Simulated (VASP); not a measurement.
Input for VASP

### INCAR
```
SYSTEM = Si
PREC = Accurate
ENCUT = 400
EDIFF = 1E-6
NELM = 100
ALGO = Normal
LREAL = .FALSE.
LASPH = .TRUE.
ISMEAR = 0
SIGMA = 0.05
GGA = PE
LWAVE = .FALSE.
LCHARG = .FALSE.
ISIF = 2
IBRION = 2
NSW = 0
EDIFFG = -0.01
```

### KPOINTS
```
Automatic mesh
0
Gamma
6 6 6
0 0 0
```

File POSCAR:
```
Si
1
    0.0000000000     2.7155000000     2.7155000000
    2.7155000000     0.0000000000     2.7155000000
    2.7155000000     2.7155000000     0.0000000000
Si
2
Direct
 -0.0128889707   0.0128889707   0.0313017860
  0.2500000000   0.2500000000   0.2500000000
```

POTCAR, in this order: Si (PBE.64 set). Program: vasp_std.

The resulting files:

File standard output:
```
 POSCAR found type information on POSCAR Si
 POSCAR found :  1 types and       2 ions
 Reading from existing POTCAR
 Reading from existing POTCAR
 LDA part: xc-table for (Slater+PW92), standard interpolation
 POSCAR, INCAR and KPOINTS ok, starting setup
 WAVECAR not read
 entering main loop
       N       E                     dE             d eps       ncg     rms          rms(c)
DAV:   1     0.505306041167E+01    0.50531E+01   -0.28471E+03  1792   0.625E+02
DAV:   2    -0.106933017888E+02   -0.15746E+02   -0.15124E+02  2784   0.754E+01
DAV:   3    -0.108925719815E+02   -0.19927E+00   -0.19921E+00  2208   0.107E+01
DAV:   4    -0.108934654294E+02   -0.89345E-03   -0.89345E-03  2904   0.813E-01
DAV:   5    -0.108934660302E+02   -0.60080E-06   -0.60116E-06  2312   0.175E-02    0.492E+00
DAV:   6    -0.107642198564E+02    0.12925E+00   -0.85803E-02  2144   0.155E+00    0.300E+00
DAV:   7    -0.107062856244E+02    0.57934E-01   -0.15770E-01  2136   0.223E+00    0.207E-01
DAV:   8    -0.107073608563E+02   -0.10752E-02   -0.36894E-03  2192   0.491E-01    0.853E-02
DAV:   9    -0.107076042042E+02   -0.24335E-03   -0.27412E-04  2376   0.114E-01    0.576E-02
DAV:  10    -0.107076533776E+02   -0.49173E-04   -0.41113E-05  2232   0.491E-02    0.711E-03
DAV:  11    -0.107076577069E+02   -0.43293E-05   -0.52678E-06  2432   0.171E-02    0.328E-03
DAV:  12    -0.107076581299E+02   -0.42295E-06   -0.63575E-07  1872   0.633E-03
   1 F= -.10707658E+02 E0= -.10707643E+02  d E =-.305027E-04
```

### OUTCAR
```
------------------------ aborting loop because EDIFF is reached ----------------------------------------
  FORCE on cell =-STRESS in cart. coord.  units (eV):
  Direction    XX          YY          ZZ          XY          YZ          ZX
  --------------------------------------------------------------------------------------
  Total        0.4586981      0.6977626      0.7359001      0.1291547      1.2525941      0.5034393
  in kB       18.3509294     27.9150801     29.4408266      5.1670355     50.1119778     20.1408732
  external PRESSURE =      25.2356120 kB  Pullay stress =       0.0000000 kB
  volume of cell :       40.05
      direct lattice vectors                 reciprocal lattice vectors
     0.000000000  2.715500000  2.715500000    -0.184128153  0.184128153  0.184128153
     2.715500000  0.000000000  2.715500000     0.184128153 -0.184128153  0.184128153
     2.715500000  2.715500000  0.000000000     0.184128153  0.184128153 -0.184128153
 POSITION                                       TOTAL-FORCE (eV/Angst)
 -----------------------------------------------------------------------------------
      0.12000      2.76550      2.71550        -1.560123     -0.671917     -0.231594
      1.35775      1.35775      1.35775         1.560123      0.671917      0.231594
 -----------------------------------------------------------------------------------
    total drift:                                0.000000      0.000000      0.000000
  FREE ENERGIE OF THE ION-ELECTRON SYSTEM (eV)
  ---------------------------------------------------
  free  energy   TOTEN  =       -10.7076581299 eV

  energy  without entropy=      -10.7076276272  energy(sigma->0) =      -10.70764288
```
(Selected blocks of OUTCAR.)

**Question.** The run ends quietly. Is anything wrong with it?

**Answer.** The cause: NSW = 0, so the ions never move. The run ends without an error. Against the sound run, the energy per atom (σ→0) increases by 0.057 eV/atom; the pressure rises by 0.53 GPa; the largest force rises by 1.708 eV/Å; the band gap falls by 0.70 eV. To mend it, set NSW = 40.

The mended run (PBE GGA, plane waves, VASP's PBE PAW potentials (set 64)) converges, and its OSZICAR ends with
```
   6 F= -.10820771E+02 E0= -.10820771E+02  d E =-.214951E-02
```

The compound is Si in the diamond structure. The cell was not relaxed at this level, atoms are displaced from their ideal sites.
